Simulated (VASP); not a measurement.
All values below come from PBEsol GGA, VASP's PBE PAW potentials (set 64) (plane waves; VASP).

VASP ran on this input.

### POSCAR
```
Be3HgTe4
1
    0.0000000000     2.9064678248     2.9064678248
    2.9064678248     0.0000000000     2.9064678248
   11.7567784045    11.7567784045    -0.1309071051
Hg Te Be
1 4 3
Direct
  0.0141070656   0.0141070656   0.9894197008
  0.2122283449   0.2122283449   0.0908287413
  0.2366155509   0.2366155509   0.3225383368
  0.2580542419   0.2580542419   0.5564593186
  0.2815735477   0.2815735477   0.7888198392
  0.9773663729   0.9773663729   0.2669752203
  0.9996771643   0.9996771643   0.5002421268
  0.0203777117   0.0203777117   0.7347167162
```

### KPOINTS
```
kpoints
0
Gamma
  7 7 2
```

INCAR:
```
SYSTEM = Be3HgTe4
PREC = Accurate
ENCUT = 400
EDIFF = 1E-7
NELM = 100
ALGO = Normal
LREAL = .FALSE.
LASPH = .TRUE.
ISMEAR = -5
GGA = PS
LMAXMIX = 6
LWAVE = .FALSE.
LCHARG = .TRUE.
LORBIT = 11
NEDOS = 601
ISIF = 2
LEFG = .TRUE.
```

POTCAR, in this order: Hg Te Be (PBE.64 set). Program: vasp_std.

The resulting files:

**OSZICAR**
```
       N       E                     dE             d eps       ncg     rms          rms(c)
DAV:   1     0.185203608385E+03    0.18520E+03   -0.14545E+04  1664   0.109E+03
DAV:   2    -0.156691845916E+02   -0.20087E+03   -0.19715E+03  2008   0.224E+02
DAV:   3    -0.289606524160E+02   -0.13291E+02   -0.13225E+02  2148   0.637E+01
DAV:   4    -0.292124405638E+02   -0.25179E+00   -0.25153E+00  2334   0.846E+00
DAV:   5    -0.292153613098E+02   -0.29207E-02   -0.29197E-02  2158   0.964E-01    0.111E+01
DAV:   6    -0.285249337670E+02    0.69043E+00   -0.16091E+00  2048   0.149E+01    0.779E+00
DAV:   7    -0.284636358035E+02    0.61298E-01   -0.10273E+00  1980   0.535E+00    0.290E+00
DAV:   8    -0.284531098543E+02    0.10526E-01   -0.16576E-01  1976   0.382E+00    0.118E+00
DAV:   9    -0.284534057284E+02   -0.29587E-03   -0.17376E-02  1966   0.122E+00    0.445E-01
DAV:  10    -0.284530058929E+02    0.39984E-03   -0.22941E-03  2062   0.439E-01    0.139E-01
DAV:  11    -0.284529996486E+02    0.62443E-05   -0.12688E-03  2032   0.254E-01    0.498E-02
DAV:  12    -0.284530037290E+02   -0.40804E-05   -0.11806E-04  1966   0.894E-02    0.414E-02
DAV:  13    -0.284530099865E+02   -0.62575E-05   -0.19532E-05  2044   0.260E-02    0.267E-02
DAV:  14    -0.284530133419E+02   -0.33554E-05   -0.10852E-05  1836   0.252E-02    0.349E-03
DAV:  15    -0.284530135447E+02   -0.20275E-06   -0.10382E-06  2228   0.534E-03    0.337E-03
DAV:  16    -0.284530135761E+02   -0.31478E-07   -0.70280E-08  1162   0.147E-03
   1 F= -.28453014E+02 E0= -.28453014E+02  d E =0.000000E+00
```

### OUTCAR
```
------------------------ aborting loop because EDIFF is reached ----------------------------------------
  FORCE on cell =-STRESS in cart. coord.  units (eV):
  Direction    XX          YY          ZZ          XY          YZ          ZX
  --------------------------------------------------------------------------------------
  Total       -0.1038929     -0.1038929     -0.1038929      0.0867815     -0.0867815     -0.0867815
  in kB       -0.8333661     -0.8333661     -0.8333661      0.6961093     -0.6961093     -0.6961093
  external PRESSURE =      -0.8333661 kB  Pullay stress =       0.0000000 kB
  volume of cell :      199.74
      direct lattice vectors                 reciprocal lattice vectors
     0.000000000  2.906467825  2.906467825    -0.171077676  0.172982558  0.171077676
     2.906467825  0.000000000  2.906467825     0.172982558 -0.171077676  0.171077676
    11.756778405 11.756778405 -0.130907105     0.042293198  0.042293198 -0.042293198
 POSITION                                       TOTAL-FORCE (eV/Angst)
 -----------------------------------------------------------------------------------
     11.67339     11.67339     -0.04752         0.005131      0.005131     -0.005131
      1.68469      1.68469      1.22178        -0.006779     -0.006779      0.006779
      4.47973      4.47973      1.33321        -0.003204     -0.003204      0.003204
      7.29220      7.29220      1.42721         0.005616      0.005616     -0.005616
     10.09236     10.09236      1.53351        -0.000303     -0.000303      0.000303
      5.97945      5.97945      5.64642         0.004116      0.004116     -0.004116
      8.78677      8.78677      5.74557         0.001519      0.001519     -0.001519
      8.69713      8.69713      0.02227        -0.006097     -0.006097      0.006097
 -----------------------------------------------------------------------------------
    total drift:                                0.000599      0.000599     -0.000585
  FREE ENERGIE OF THE ION-ELECTRON SYSTEM (eV)
  ---------------------------------------------------
  free  energy   TOTEN  =       -28.4530135761 eV

  energy  without entropy=      -28.4530135761  energy(sigma->0) =      -28.45301358

 total charge

# of ion       s       p       d       tot
------------------------------------------
    1        0.753   0.475   9.353  10.581
    2        1.355   2.069   0.039   3.462
    3        1.337   2.107   0.031   3.474
    4        1.336   2.109   0.030   3.475
    5        1.340   2.069   0.032   3.441
    6        0.363   0.531   0.000   0.894
    7        0.363   0.533   0.000   0.896
    8        0.364   0.534   0.000   0.898
--------------------------------------------------
tot          7.209  10.427   9.485  27.121
```
(Selected blocks of OUTCAR.)

**OUTCAR**
```
 val. band max:        5.1981399734   @ k =   0.0000   0.0000   0.0000

 cond. band min:       6.0086601456   @ k =   0.4286   0.4286   0.0000


 Fermi energy:         5.2115001487

 k-point     1 :       0.0000    0.0000    0.0000
  band No.  band energies     occupation
      1      -7.8896      2.00000
      2      -7.4263      2.00000
      3      -7.2040      2.00000
      4      -6.5901      2.00000
      5      -2.5652      2.00000
      6      -2.4735      2.00000
      7      -2.4735      2.00000
      8      -2.1026      2.00000
      9      -2.1026      2.00000
     10      -1.3633      2.00000
     11       0.6733      2.00000
     12       1.1361      2.00000
     13       2.9180      2.00000
     14       2.9180      2.00000
     15       3.3201      2.00000
     16       3.3201      2.00000
     17       3.7262      2.00000
     18       3.7262      2.00000
     19       4.1732      2.00000
     20       5.1981      2.00000
     21       5.1981      2.00000
     22       6.2176      0.00000
     23       6.7784      0.00000
     24       7.0347      0.00000
     25       7.2563      0.00000
     26       7.8511      0.00000

 k-point     2 :       0.1429    0.0000   -0.0000
  band No.  band energies     occupation
      1      -7.7312      2.00000
      2      -7.3589      2.00000
      3      -7.0050      2.00000
      4      -6.5286      2.00000
      5      -2.5424      2.00000
      6      -2.4572      2.00000
      7      -2.4518      2.00000
      8      -2.1282      2.00000
      9      -2.0850      2.00000
     10      -1.1126      2.00000
     11       0.2763      2.00000
     12       1.5185      2.00000
     13       1.9693      2.00000
     14       2.2693      2.00000
     15       2.5662      2.00000
     16       2.7848      2.00000
     17       3.0020      2.00000
     18       3.5229      2.00000
     19       3.6594      2.00000
     20       4.3578      2.00000
     21       4.9664      2.00000
     22       6.5013      0.00000
...
```

Unless said otherwise, spin-orbit coupling is left out, though it shifts the bands of the heavy elements here. The band edges are the extremes on the 7×7×2 mesh only. It skips the zone boundary along its first two axes, near which the conduction band minimum lies, so the gap read from them is too wide.

The structure was generated: Be3HgTe4 was put into an ordered model structure (R3m), which need not be its known phase. It was relaxed first.
